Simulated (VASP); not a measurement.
OSZICAR of a VASP run on La₃₆O₅₃:

**OSZICAR**
```
...
RMM:  88    -0.733199496310E+03   -0.72961E-04   -0.72783E-04  1580   0.358E-02    0.470E-01
RMM:  89    -0.733199571235E+03   -0.74924E-04   -0.10828E-03  1498   0.352E-02    0.475E-01
RMM:  90    -0.733199620669E+03   -0.49434E-04   -0.60612E-04  1468   0.323E-02    0.475E-01
RMM:  91    -0.733199353159E+03    0.26751E-03   -0.62054E-04  1611   0.433E-02    0.437E-01
RMM:  92    -0.733199143867E+03    0.20929E-03   -0.68615E-04  1772   0.419E-02    0.425E-01
RMM:  93    -0.733199068516E+03    0.75351E-04   -0.63411E-04  1692   0.376E-02    0.420E-01
RMM:  94    -0.733199024874E+03    0.43642E-04   -0.49539E-04  1488   0.369E-02    0.415E-01
RMM:  95    -0.733198892923E+03    0.13195E-03   -0.56085E-04  1506   0.368E-02    0.405E-01
RMM:  96    -0.733198438362E+03    0.45456E-03   -0.10590E-03  2654   0.628E-02    0.358E-01
RMM:  97    -0.733198209206E+03    0.22916E-03   -0.76762E-04  2382   0.497E-02    0.330E-01
RMM:  98    -0.733198172113E+03    0.37092E-04   -0.36128E-04  1522   0.343E-02    0.322E-01
RMM:  99    -0.733198184909E+03   -0.12796E-04   -0.34833E-04  1551   0.327E-02    0.322E-01
RMM: 100    -0.733198183932E+03    0.97739E-06   -0.28859E-04  1353   0.298E-02
   1 F= -.73319818E+03 E0= -.73319626E+03  d E =-.733198E+03  mag=     1.0000
       N       E                     dE             d eps       ncg     rms          rms(c)
DAV:   1    -0.733176281558E+03    0.21903E-01   -0.74568E+00  2224   0.460E+00    0.587E-01
RMM:   2    -0.733211038063E+03   -0.34757E-01   -0.38914E-01  2275   0.207E+00    0.275E-01
RMM:   3    -0.733222204784E+03   -0.11167E-01   -0.11252E-01  2610   0.559E-01    0.235E-01
RMM:   4    -0.733222708838E+03   -0.50405E-03   -0.16164E-02  2798   0.183E-01    0.173E-01
RMM:   5    -0.733222682382E+03    0.26456E-04   -0.96416E-03  2590   0.163E-01    0.743E-02
RMM:   6    -0.733222871617E+03   -0.18924E-03   -0.23457E-03  3066   0.693E-02    0.501E-02
RMM:   7    -0.733222919185E+03   -0.47567E-04   -0.18845E-03  2916   0.681E-02    0.219E-02
RMM:   8    -0.733222988205E+03   -0.69020E-04   -0.69731E-04  2860   0.386E-02    0.205E-02
RMM:   9    -0.733223027841E+03   -0.39636E-04   -0.52113E-04  2713   0.346E-02    0.102E-02
RMM:  10    -0.733223062488E+03   -0.34647E-04   -0.35691E-04  2659   0.316E-02    0.844E-03
RMM:  11    -0.733223086284E+03   -0.23796E-04   -0.28868E-04  2453   0.276E-02    0.418E-03
RMM:  12    -0.733223104162E+03   -0.17878E-04   -0.20224E-04  2278   0.251E-02    0.443E-03
RMM:  13    -0.733223117935E+03   -0.13773E-04   -0.16539E-04  2138   0.232E-02    0.379E-03
RMM:  14    -0.733223129260E+03   -0.11325E-04   -0.13491E-04  1929   0.215E-02    0.260E-03
RMM:  15    -0.733223139012E+03   -0.97522E-05   -0.11422E-04  1815   0.218E-02    0.275E-03
RMM:  16    -0.733223147819E+03   -0.88065E-05   -0.98667E-05  1642   0.204E-02
   2 F= -.73322315E+03 E0= -.73322283E+03  d E =-.249639E-01  mag=     1.0000
       N       E                     dE             d eps       ncg     rms          rms(c)
DAV:   1    -0.733201902752E+03    0.21236E-01   -0.44425E+00  2160   0.355E+00    0.373E-01
RMM:   2    -0.733221348712E+03   -0.19446E-01   -0.21560E-01  2221   0.164E+00    0.146E-01
RMM:   3    -0.733229387338E+03   -0.80386E-02   -0.78235E-02  2597   0.487E-01    0.164E-01
RMM:   4    -0.733230031112E+03   -0.64377E-03   -0.11222E-02  2786   0.149E-01    0.144E-01
RMM:   5    -0.733229812402E+03    0.21871E-03   -0.49992E-03  2667   0.117E-01    0.659E-02
RMM:   6    -0.733230112526E+03   -0.30012E-03   -0.30763E-03  2655   0.909E-02    0.583E-02
RMM:   7    -0.733230004991E+03    0.10754E-03   -0.12295E-03  2702   0.575E-02    0.246E-02
RMM:   8    -0.733230106575E+03   -0.10158E-03   -0.12358E-03  2633   0.557E-02    0.305E-02
RMM:   9    -0.733230099543E+03    0.70318E-05   -0.31445E-04  2471   0.284E-02    0.189E-02
RMM:  10    -0.733230132951E+03   -0.33408E-04   -0.49005E-04  2377   0.385E-02    0.147E-02
RMM:  11    -0.733230139960E+03   -0.70089E-05   -0.16451E-04  1817   0.225E-02    0.101E-02
RMM:  12    -0.733230148778E+03   -0.88179E-05   -0.15655E-04  1675   0.249E-02    0.433E-03
RMM:  13    -0.733230157565E+03   -0.87875E-05   -0.10864E-04  1679   0.208E-02    0.284E-03
RMM:  14    -0.733230167643E+03   -0.10078E-04   -0.11231E-04  1540   0.236E-02    0.419E-03
RMM:  15    -0.733230175225E+03   -0.75819E-05   -0.93935E-05  1423   0.185E-02
   3 F= -.73323018E+03 E0= -.73323011E+03  d E =-.319913E-01  mag=     1.0000
       N       E                     dE             d eps       ncg     rms          rms(c)
DAV:   1    -0.733209183830E+03    0.20984E-01   -0.49524E+00  2184   0.381E+00    0.407E-01
RMM:   2    -0.733229503931E+03   -0.20320E-01   -0.23430E-01  2218   0.174E+00    0.157E-01
RMM:   3    -0.733238977536E+03   -0.94736E-02   -0.94277E-02  2595   0.517E-01    0.173E-01
RMM:   4    -0.733239881424E+03   -0.90389E-03   -0.13695E-02  2794   0.165E-01    0.146E-01
RMM:   5    -0.733239788206E+03    0.93219E-04   -0.51099E-03  2732   0.115E-01    0.627E-02
RMM:   6    -0.733240089465E+03   -0.30126E-03   -0.26678E-03  2781   0.822E-02    0.538E-02
RMM:   7    -0.733240043077E+03    0.46388E-04   -0.11914E-03  2849   0.522E-02    0.252E-02
RMM:   8    -0.733240141824E+03   -0.98747E-04   -0.12005E-03  2705   0.550E-02    0.271E-02
RMM:   9    -0.733240148581E+03   -0.67569E-05   -0.36214E-04  2499   0.298E-02    0.173E-02
RMM:  10    -0.733240170503E+03   -0.21922E-04   -0.36097E-04  2332   0.316E-02    0.770E-03
RMM:  11    -0.733240189119E+03   -0.18616E-04   -0.20581E-04  2139   0.236E-02    0.326E-03
RMM:  12    -0.733240205125E+03   -0.16006E-04   -0.17968E-04  1882   0.239E-02    0.252E-03
RMM:  13    -0.733240214955E+03   -0.98300E-05   -0.11584E-04  1765   0.210E-02    0.233E-03
RMM:  14    -0.733240224833E+03   -0.98782E-05   -0.11093E-04  1616   0.220E-02    0.243E-03
RMM:  15    -0.733240232038E+03   -0.72045E-05   -0.86667E-05  1539   0.201E-02
   4 F= -.73324023E+03 E0= -.73324022E+03  d E =-.100568E-01  mag=     1.0000
       N       E                     dE             d eps       ncg     rms          rms(c)
DAV:   1    -0.733239431379E+03    0.79345E-03   -0.22387E-01  2256   0.809E-01    0.859E-02
RMM:   2    -0.733240366188E+03   -0.93481E-03   -0.10668E-02  2218   0.368E-01    0.336E-02
RMM:   3    -0.733240798138E+03   -0.43195E-03   -0.43268E-03  2625   0.110E-01    0.366E-02
RMM:   4    -0.733240847494E+03   -0.49356E-04   -0.68348E-04  2558   0.407E-02    0.312E-02
RMM:   5    -0.733240850877E+03   -0.33828E-05   -0.30756E-04  2341   0.340E-02    0.120E-02
RMM:   6    -0.733240870729E+03   -0.19852E-04   -0.17665E-04  2208   0.252E-02    0.112E-02
RMM:   7    -0.733240874134E+03   -0.34056E-05   -0.10929E-04  1715   0.227E-02    0.601E-03
RMM:   8    -0.733240879659E+03   -0.55243E-05   -0.77871E-05  1542   0.221E-02
   5 F= -.73324088E+03 E0= -.73324087E+03  d E =-.107044E-01  mag=     1.0000
       N       E                     dE             d eps       ncg     rms          rms(c)
DAV:   1    -0.733236007702E+03    0.48664E-02   -0.12836E+00  2080   0.192E+00    0.192E-01
RMM:   2    -0.733241436999E+03   -0.54293E-02   -0.59857E-02  2226   0.876E-01    0.674E-02
RMM:   3    -0.733243572848E+03   -0.21358E-02   -0.20855E-02  2605   0.256E-01    0.794E-02
RMM:   4    -0.733243761987E+03   -0.18914E-03   -0.29965E-03  2726   0.808E-02    0.728E-02
RMM:   5    -0.733243693957E+03    0.68030E-04   -0.10800E-03  2752   0.553E-02    0.384E-02
RMM:   6    -0.733243778245E+03   -0.84288E-04   -0.11296E-03  2609   0.605E-02    0.339E-02
RMM:   7    -0.733243746512E+03    0.31732E-04   -0.28332E-04  2504   0.271E-02    0.217E-02
RMM:   8    -0.733243757221E+03   -0.10708E-04   -0.43095E-04  2417   0.385E-02    0.146E-02
RMM:   9    -0.733243762536E+03   -0.53153E-05   -0.12003E-04  1857   0.179E-02    0.108E-02
RMM:  10    -0.733243765206E+03   -0.26704E-05   -0.80845E-05  1517   0.228E-02
   6 F= -.73324377E+03 E0= -.73324375E+03  d E =-.288555E-02  mag=     1.0000
       N       E                     dE             d eps       ncg     rms          rms(c)
DAV:   1    -0.733242567640E+03    0.11949E-02   -0.30372E-01  2112   0.936E-01    0.969E-02
RMM:   2    -0.733243866489E+03   -0.12988E-02   -0.14550E-02  2233   0.425E-01    0.326E-02
RMM:   3    -0.733244379957E+03   -0.51347E-03   -0.50446E-03  2614   0.125E-01    0.379E-02
RMM:   4    -0.733244429909E+03   -0.49951E-04   -0.75606E-04  2643   0.439E-02    0.341E-02
RMM:   5    -0.733244422692E+03    0.72164E-05   -0.34067E-04  2397   0.347E-02    0.144E-02
RMM:   6    -0.733244444760E+03   -0.22068E-04   -0.23335E-04  2467   0.306E-02    0.136E-02
RMM:   7    -0.733244444625E+03    0.13525E-06   -0.10316E-04  1823   0.198E-02    0.815E-03
RMM:   8    -0.733244448482E+03   -0.38571E-05   -0.82415E-05  1604   0.225E-02
   7 F= -.73324445E+03 E0= -.73324444E+03  d E =-.356882E-02  mag=     1.0000
       N       E                     dE             d eps       ncg     rms          rms(c)
DAV:   1    -0.733238869922E+03    0.55747E-02   -0.12448E+00  2072   0.188E+00    0.192E-01
RMM:   2    -0.733244123880E+03   -0.52540E-02   -0.57225E-02  2224   0.847E-01    0.688E-02
RMM:   3    -0.733246040280E+03   -0.19164E-02   -0.18400E-02  2613   0.239E-01    0.776E-02
RMM:   4    -0.733246218133E+03   -0.17785E-03   -0.27510E-03  2731   0.762E-02    0.715E-02
RMM:   5    -0.733246144761E+03    0.73372E-04   -0.10091E-03  2656   0.548E-02    0.377E-02
RMM:   6    -0.733246227539E+03   -0.82779E-04   -0.10981E-03  2615   0.614E-02    0.327E-02
RMM:   7    -0.733246193570E+03    0.33969E-04   -0.25060E-04  2370   0.259E-02    0.197E-02
RMM:   8    -0.733246206465E+03   -0.12895E-04   -0.39109E-04  2389   0.365E-02    0.140E-02
RMM:   9    -0.733246212115E+03   -0.56508E-05   -0.12669E-04  1797   0.180E-02    0.971E-03
RMM:  10    -0.733246214370E+03   -0.22549E-05   -0.73108E-05  1527   0.221E-02
   8 F= -.73324621E+03 E0= -.73324620E+03  d E =-.176589E-02  mag=     1.0000
```

Task: Which electronic solver shows in the log?

Result: Both blocked Davidson (DAV) and RMM-DIIS (RMM): each new ionic step opens with Davidson and goes on with RMM-DIIS. The INCAR had ALGO = Fast.

Task: How was spin treated?

Result: Collinear spin (ISPIN = 2): the summary line carries one mag value, 1.00 μB in the cell.

Task: Can the final energy be trusted as converged?

Result: Yes, for the last ionic step, which reached self-consistency. The first ionic step did not: it ran out of its 100 electronic steps, so its energy and forces are less reliable. The relaxation stopped with EDIFF = 1E-5, NELM = 100, NSW = 120 and EDIFFG = -0.03 after 8 ionic steps (PBE GGA, plane waves, VASP's PBE PAW potentials (set 64)).  The cell is charged, with a uniform compensating background. The supercell is sampled at Γ alone, which is coarse: total energies, pressure and levels can be off, energies of defects by several tenths of an eV. The run has a spin-polarised start.

The cell is a supercell of hexagonal La₂O₃ (P-3m1) with one oxygen vacancy, charge -1. The total moment is imposed (NUPDOWN), so other spin states were not tried and this one need not be the lowest in energy.
